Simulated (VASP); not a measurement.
Here is the system:

```yaml
crystal:
  lattice:
    - [0.00000, 3.10407, 3.10407]
    - [3.10407, 0.00000, 3.10407]
    - [3.10407, 3.10407, 0.00000]
  atoms:
    - { symbol: Hg, position: [0.00000, 0.00000, 0.00000] }
    - { symbol: Se, position: [0.25000, 0.25000, 0.25000] }
```

Calculation: PW91 GGA, VASP's PBE PAW potentials (set 64) (plane waves; VASP). Run with 520 eV cut-off, 10×10×10 Γ-centred mesh, first-order Methfessel-Paxton smearing of 0.10 eV, potentials Hg Se.

Problem. Give the stress tensor in GPa (positive for a compressed cell).

Solution. 
```
1.41  0.00  0.00
0.00  1.41  0.00
0.00  0.00  1.41
```
The pressure is its mean diagonal, 1.41 GPa.

The compound is HgSe in the zinc blende structure. This cell is one point of a volume scan, at 0.97 of the reference volume.
